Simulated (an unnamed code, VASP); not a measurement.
# Cross-check of Ti3Al2N5 (TiN(111)/AlN(0001) capacitor, 4 bilayers of AlN) between VASP and the unnamed code, part 2 of 2

Aim: how closely do two programs agree when they are given the same cell, functional and k mesh? The structure shown is the start of the unnamed-code relaxation below; VASP solves that cell, so the two are compared at the walk's first step.

VASP 6.6.1 and the unnamed code.

So far: The starting structure; the unnamed code: relaxation, PBE.

## (3) VASP: single point, PBE, start cell

Level of this step: PBE, no spin polarisation; plane waves and PAW (Ti_sv, N, Al) (VASP).

The same cell, functional, mesh and smearing now go to VASP, with its own data sets.

Lines of VASP's logs that name or quote its potential files are left out.

Contents of INCAR:

```
SYSTEM = Ti3Al2N5
PREC = Accurate
ENCUT = 520
EDIFF = 1E-06
NELM = 120
ISMEAR = -1
SIGMA = 0.1
LREAL = Auto
ALGO = Normal
GGA = PE
NBANDS = 328
LASPH = .TRUE.
LORBIT = 11
LWAVE = .FALSE.
LCHARG = .FALSE.
ISIF = 2
GGA_COMPAT = .FALSE.
KPAR = 8
```

Contents of POSCAR:

```
Ti3Al2N5
1.0
    6.1600000000      0.0000000000      0.0000000000
   -3.0800000000      5.3347200000      0.0000000000
    0.0000000000      0.0000000000     24.4000000000
Ti N Al
24 40 16
Direct
    0.1674794962      0.3347317198      0.0485696721
    0.9992688554      0.0016870614      0.1477500000
    0.3348390480      0.1676001740      0.2451885246
    0.1684817723      0.3334570512      0.3436598361
    0.0059750591      0.0011059624      0.4436598361
    0.3324997273      0.1681812729      0.5410081967
    0.1731861398      0.8343268250      0.0492213115
    0.0021952598      0.4981892208      0.1476393443
    0.3366112444      0.6665017096      0.2463893443
    0.1684520207      0.8323585868      0.3435901639
    0.0002137655      0.5056872713      0.4422786885
    0.3337112760      0.6671952792      0.5411106557
    0.6701062776      0.3381995681      0.0489713115
    0.5030829851      0.0028867494      0.1471188525
    0.8287529486      0.1633825205      0.2465983607
    0.6634487166      0.3301766541      0.3437418033
    0.4994207035      0.9986466019      0.4425696721
    0.8339073549      0.1672627617      0.5406680328
    0.6686832459      0.8362950633      0.0487909836
    0.4966563135      0.4962022374      0.1483893443
    0.8355121909      0.6660893168      0.2457295082
    0.6641106962      0.8305590546      0.3439713115
    0.4969677592      0.4958835703      0.4417704918
    0.8370545311      0.6647584128      0.5408606557
    0.3344292990      0.1654819747      0.0973893443
    0.1647423582      0.3350691320      0.1966680328
    0.0000056119      0.9982904445      0.2960286885
    0.3336862705      0.1671128007      0.3927008197
    0.1662575292      0.3379371363      0.4909713115
    0.9926955268      0.9968845600      0.5906803279
    0.1670082613      0.3301204187      0.6929385246
    0.0015244121      0.9991527203      0.7958196721
    0.1622386335      0.3334383060      0.8975614754
    0.0020597174      0.0014246296      0.0001803279
    0.3319618863      0.6674952012      0.0977704918
    0.1731445276      0.8366137304      0.1968688525
    0.9987777817      0.4974581609      0.2953483607
    0.3287067353      0.6599784056      0.3930696721
    0.1641282387      0.8357889449      0.4917008197
    0.0004349346      0.5026880511      0.5904918033
    0.1683888394      0.8354140423      0.6930204918
    0.9995379925      0.5000824786      0.7948811475
    0.1653343692      0.8285908164      0.8972704918
    0.9997621287      0.5017320497      0.9998688525
    0.8313404489      0.1686873913      0.0986803279
    0.6633454490      0.3362688201      0.1964713115
    0.5008600770      0.0008435307      0.2955983607
    0.8302336334      0.1658568772      0.3928893443
    0.6702220650      0.3372623118      0.4927581967
    0.5046069882      0.0043113790      0.5897991803
    0.6665388755      0.3322011277      0.6931680328
    0.4979574171      0.0010122368      0.7941516393
    0.6709990023      0.3395304721      0.8982008197
    0.4990575525      0.9992839362      0.9992090164
    0.8317862713      0.6653582569      0.0981598361
    0.6605586856      0.8307277608      0.1969303279
    0.4997518554      0.4992764381      0.2956188525
    0.8353032660      0.6701195189      0.3944303279
    0.6712828843      0.8322086258      0.4920819672
    0.4970449384      0.4969145522      0.5906598361
    0.6663609166      0.8338581969      0.6927418033
    0.5077370406      0.5061558995      0.7951311475
    0.6736685858      0.8388631456      0.8985696721
    0.4984736900      0.4974019255      0.0007295082
    0.1730375002      0.3359126627      0.6137581967
    0.9967095321      0.9999775058      0.7163114754
    0.1673568476      0.3356877212      0.8193401639
    0.9983699423      0.0005061184      0.9204180328
    0.1652216813      0.8328459601      0.6133483607
    0.0013098043      0.4996325955      0.7173606557
    0.1665240596      0.8326585088      0.8200983607
    0.9977899964      0.5024631096      0.9221598361
    0.6680543114      0.3324073241      0.6138319672
    0.4953870153      0.9980467578      0.7163196721
    0.6647845479      0.3292768880      0.8187581967
    0.5040222971      0.0001874513      0.9226106557
    0.6666303790      0.8280659529      0.6145409836
    0.4963814204      0.4991264771      0.7157786885
    0.6654147435      0.8365762402      0.8187418033
    0.4976400723      0.4971957291      0.9209016393
```

Contents of KPOINTS:

```
Automatic mesh
0
Gamma
4 4 1
0 0 0
```

The projector-augmented-wave data sets are Ti_sv, N and Al (PBE family, release 64).

On the command line:

```sh
> mpirun -np 8 vasp_std
```

Numbers of over 12 decimals in the logs are rounded to 6 here.

Log:

```text
[banner, memory and clock lines left out]
running    8 mpi-ranks, on    1 nodes
[...]
|                                                                             |
|           W    W    AA    RRRRR   N    N  II  N    N   GGGG   !!!           |
|           W    W   A  A   R    R  NN   N  II  NN   N  G    G  !!!           |
|           W    W  A    A  R    R  N N  N  II  N N  N  G       !!!           |
|           W WW W  AAAAAA  RRRRR   N  N N  II  N  N N  G  GGG   !            |
|           WW  WW  A    A  R   R   N   NN  II  N   NN  G    G                |
|           W    W  A    A  R    R  N    N  II  N    N   GGGG   !!!           |
|                                                                             |
|     For optimal performance we recommend to set                             |
|       NCORE = 2 up to number-of-cores-per-socket                            |
|     NCORE specifies how many cores store one orbital (NPAR=cpu/NCORE).      |
|     This setting can greatly improve the performance of VASP for DFT.       |
|     The default, NCORE=1 might be grossly inefficient on modern             |
|     multi-core architectures or massively parallel machines. Do your        |
|     Unfortunately you need to use the default for GW and RPA                |
|     calculations (for HF NCORE is supported but not extensively tested      |
|     yet).                                                                   |
|                                                                             |

 LDA part: xc-table for (Slater+PW92), standard interpolation
 POSCAR, INCAR and KPOINTS ok, starting setup
[...]
entering main loop
       N       E                     dE             d eps       ncg     rms          rms(c)
DAV:   1     0.816242589789E+04    0.81624E+04   -0.24557E+05  6560   0.189E+03
DAV:   2     0.962342468968E+03   -0.72001E+04   -0.68951E+04  6560   0.600E+02
DAV:   3    -0.667228805381E+03   -0.16296E+04   -0.15633E+04  8504   0.245E+02
DAV:   4    -0.849344772757E+03   -0.18212E+03   -0.18048E+03  9336   0.833E+01
[...]
DAV:  28    -0.696351369809E+03   -0.45882E-07   -0.34605E-05  9224   0.225E-02    0.123E-02
DAV:  29    -0.696351368796E+03    0.10128E-05   -0.96952E-06  8536   0.133E-02    0.750E-03
DAV:  30    -0.696351368568E+03    0.22796E-06   -0.27468E-06  5400   0.761E-03
   1 F= -.69635137E+03 E0= -.69597824E+03  d E =-.746257E+00
```

OUTCAR, selected parts (step 3):

```text
  FREE ENERGIE OF THE ION-ELECTRON SYSTEM (eV)
  ---------------------------------------------------
  free  energy   TOTEN  =      -696.3513685681 eV

  energy  without entropy=     -695.6051117013  energy(sigma->0) =     -695.97824013
```

The run ends at a pressure of 1.30 GPa, with forces up to 4.5 eV/Å.

## (4) Differences

Known differences besides the potentials themselves: the cutoff is 420 eV in the unnamed code and 520 eV in VASP (PREC = Accurate, projectors in real space). Total energies have different zeros and are not compared.

Forces on 10 of the 80 atoms, those with the largest forces and the largest differences (eV/Å; atoms numbered as in POSCAR):

```csv
atom,"unnamed code x, y, z","VASP x, y, z"
Ti6,"-0.082, -0.171, -4.420","-0.087, -0.168, -4.444"
Ti12,"-0.097, 0.096, -4.506","-0.096, 0.097, -4.525"
Ti18,"0.246, 0.158, -4.194","0.247, 0.154, -4.226"
Ti24,"-0.396, 0.096, -4.347","-0.398, 0.093, -4.362"
N34,"-0.183, 0.025, 1.823","-0.181, 0.025, 1.780"
N44,"0.051, -0.081, 2.250","0.052, -0.081, 2.208"
N64,"-0.015, 0.112, 1.612","-0.015, 0.112, 1.570"
Al65,"-1.049, -0.539, 4.220","-1.053, -0.543, 4.215"
Al69,"0.271, 0.485, 4.407","0.272, 0.488, 4.404"
Al73,"-0.079, 0.108, 4.408","-0.079, 0.113, 4.401"
```

The forces differ by 8.5 meV/Å r.m.s., which is 0.8 % of the r.m.s. force of 1.033 eV/Å (both taken over all components).

## (5) Results

```json
{
 "r.m.s. force difference (single point, PBE, start cell)": "0.83 % of the r.m.s. force"
}
```

**Reading.** The r.m.s. force difference is 0.83 % of the r.m.s. force (single point, PBE, start cell), within the 3 % picked in this series as the mark of a large difference. VASP runs on this material, other cells and data sets included, that failed, so that no pair exists: single point, PBE (timeout). Such differences can come from data sets, numerical settings and the points named under the comparisons, not from the functional's error against experiment.

[Lines on the potential files, build, host, timing and source positions are cut from VASP's logs without a mark.]

[Logs are printed without paths, hosts, clocks, repeated set-up lines and the standing remarks that a program may print on its own settings, such as how far it seeks lower states.]

[Hosts, paths, dates, database ids (printed as entryN), source tags and the programs' standing remarks are cut or masked in the printed files.]

[VASP runs that did not converge can be left out without a line of their own.]
